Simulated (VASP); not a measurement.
Calculation: PBEsol GGA, VASP's PBE PAW potentials (set 64) (plane waves; VASP).

A VASP calculation is set up with these files.

**KPOINTS**
```
K-points
0
Gamma
 7 7 7
```

**INCAR**
```
! general
SYSTEM  = SrS
PREC    = Accurate
ENCUT   = 400   ! plane-wave cut-off (eV)
LREAL   = F   ! projection in real space or not
LASPH   = T   ! aspherical one-centre terms

! electronic loop
EDIFF   = 1E-6   ! SCF stop (eV)
NELM    = 100   ! most electronic steps
ALGO    = Normal   ! blocked Davidson
LMAXMIX = 4

! smearing
ISMEAR  = 0   ! Gaussian
SIGMA   = 0.05

! functional
GGA     = PS   ! PBEsol

! ions
IBRION  = 2
NSW     = 60   ! most ionic steps
ISIF    = 3   ! ions, shape and volume
EDIFFG  = -0.01

! output
LWAVE   = F
LCHARG  = F
```

### POSCAR
```
SrS
1
   -0.0000000000     2.9884081997     2.9884081997
    2.9884081997     0.0000000000     2.9884081997
    2.9884081997     2.9884081997     0.0000000000
Sr S
1 1
Direct
  0.0000000000   0.0000000000   0.0000000000
  0.5000000000   0.5000000000   0.5000000000
```

POTCAR, in this order: Sr_sv S (PBE.64 set). Program: vasp_std.

The run wrote:

File OUTCAR:
```
 ion  position               nearest neighbor table
   1  0.000  0.000  0.000-   2 2.99   2 2.99   2 2.99   2 2.99   2 2.99   2 2.99
   2  0.500  0.500  0.500-   1 2.99   1 2.99   1 2.99   1 2.99   1 2.99   1 2.99
  LATTYP: Found a face centered cubic cell.
 ALAT       =     5.9768163994
 Subroutine PRICEL returns:
 Original cell was already a primitive cell.
 Subroutine GETGRP returns: Found 48 space group operations
The static configuration has the point symmetry O_h .
The dynamic configuration has the point symmetry O_h .
 Subroutine INISYM returns: Found 48 space group operations
 Subroutine IBZKPT returns following result:
 Found     20 irreducible k-points:

 Following reciprocal coordinates:
            Coordinates               Weight
  0.000000  0.000000  0.000000      1.000000
  0.142857  0.000000  0.000000      8.000000
  0.285714  0.000000  0.000000      8.000000
  0.428571  0.000000  0.000000      8.000000
  0.142857  0.142857  0.000000      6.000000
  0.285714  0.142857  0.000000     24.000000
  0.428571  0.142857  0.000000     24.000000
 -0.428571  0.142857  0.000000     24.000000
 -0.285714  0.142857  0.000000     24.000000
...
```

OSZICAR:
```
       N       E                     dE             d eps       ncg     rms          rms(c)
DAV:   1     0.618027834698E+02    0.61803E+02   -0.66521E+03   480   0.989E+02
DAV:   2    -0.741524806657E+01   -0.69218E+02   -0.63671E+02   632   0.195E+02
DAV:   3    -0.107929668475E+02   -0.33777E+01   -0.33579E+01   648   0.416E+01
DAV:   4    -0.109380631938E+02   -0.14510E+00   -0.14496E+00   716   0.782E+00
DAV:   5    -0.109395636537E+02   -0.15005E-02   -0.15004E-02   632   0.914E-01    0.177E+01
DAV:   6    -0.105963220580E+02    0.34324E+00   -0.75978E-01   564   0.467E+00    0.118E+01
DAV:   7    -0.105899710993E+02    0.63510E-02   -0.29112E-01   708   0.346E+00    0.312E+00
DAV:   8    -0.105860261306E+02    0.39450E-02   -0.45416E-02   588   0.122E+00    0.519E-01
DAV:   9    -0.105860521246E+02   -0.25994E-04   -0.16934E-03   608   0.298E-01    0.204E-01
DAV:  10    -0.105862756693E+02   -0.22354E-03   -0.18774E-04   580   0.109E-01    0.257E-02
DAV:  11    -0.105862842742E+02   -0.86049E-05   -0.24071E-05   720   0.325E-02    0.122E-02
DAV:  12    -0.105862864040E+02   -0.21298E-05   -0.35715E-06   600   0.161E-02    0.124E-02
DAV:  13    -0.105862863879E+02    0.16063E-07   -0.17020E-07   388   0.357E-03
   1 F= -.10586286E+02 E0= -.10586286E+02  d E =-.105863E+02
```

File OUTCAR:
```
------------------------ aborting loop because EDIFF is reached ----------------------------------------
  FORCE on cell =-STRESS in cart. coord.  units (eV):
  Direction    XX          YY          ZZ          XY          YZ          ZX
  --------------------------------------------------------------------------------------
  Total        0.0026464      0.0026464      0.0026464     -0.0000000     -0.0000000      0.0000000
  in kB        0.0794362      0.0794362      0.0794362     -0.0000000     -0.0000000      0.0000000
  external PRESSURE =       0.0794362 kB  Pullay stress =       0.0000000 kB
  volume of cell :       53.38
      direct lattice vectors                 reciprocal lattice vectors
     0.000000000  2.988408200  2.988408200    -0.167313154  0.167313154  0.167313154
     2.988408200  0.000000000  2.988408200     0.167313154 -0.167313154  0.167313154
     2.988408200  2.988408200  0.000000000     0.167313154  0.167313154 -0.167313154
 POSITION                                       TOTAL-FORCE (eV/Angst)
 -----------------------------------------------------------------------------------
      0.00000      0.00000      0.00000        -0.000000     -0.000000     -0.000000
      2.98841      2.98841      2.98841         0.000000      0.000000      0.000000
 -----------------------------------------------------------------------------------
    total drift:                                0.000000      0.000000      0.000000
  FREE ENERGIE OF THE ION-ELECTRON SYSTEM (eV)
  ---------------------------------------------------
  free  energy   TOTEN  =       -10.5862863879 eV

  energy  without entropy=      -10.5862863879  energy(sigma->0) =      -10.58628639

 reached required accuracy - stopping structural energy minimisation
```
(Selected blocks of OUTCAR.)

File OUTCAR:
```
 val. band max:        1.9115590689   @ k =   0.0000   0.0000   0.0000

 cond. band min:       4.2580829779   @ k =   0.4286   0.4286   0.0000


 Fermi energy:         2.1688437792

 k-point     1 :       0.0000    0.0000    0.0000
  band No.  band energies     occupation
      1     -31.3853      2.00000
      2     -13.3624      2.00000
      3     -13.3624      2.00000
      4     -13.3624      2.00000
      5      -8.9547      2.00000
      6       1.9116      2.00000
      7       1.9116      2.00000
      8       1.9116      2.00000
      9       5.5055      0.00000
     10       6.2234      0.00000
     11       6.2234      0.00000
     12       6.2234      0.00000

 k-point     2 :       0.1429    0.0000    0.0000
  band No.  band energies     occupation
      1     -31.3813      2.00000
      2     -13.4557      2.00000
      3     -13.3673      2.00000
      4     -13.3673      2.00000
      5      -8.7875      2.00000
      6       1.1939      2.00000
      7       1.6332      2.00000
      8       1.6332      2.00000
      9       6.0218      0.00000
     10       6.5609      0.00000
     11       6.5609      0.00000
     12       6.5892      0.00000

 k-point     3 :       0.2857    0.0000    0.0000
  band No.  band energies     occupation
      1     -31.3724      2.00000
      2     -13.6477      2.00000
      3     -13.3781      2.00000
      4     -13.3781      2.00000
      5      -8.4160      2.00000
      6       0.0690      2.00000
      7       1.1341      2.00000
      8       1.1341      2.00000
      9       6.3152      0.00000
     10       7.4687      0.00000
     11       7.4687      0.00000
     12       8.0659      0.00000

 k-point     4 :       0.4286    0.0000    0.0000
  band No.  band energies     occupation
      1     -31.3652      2.00000
      2     -13.7880      2.00000
      3     -13.3868      2.00000
      4     -13.3868      2.00000
      5      -8.1155      2.00000
      6      -0.6438      2.00000
...
```

The compound is SrS in the rock salt structure. It was relaxed first. The start is the result of an earlier pass.
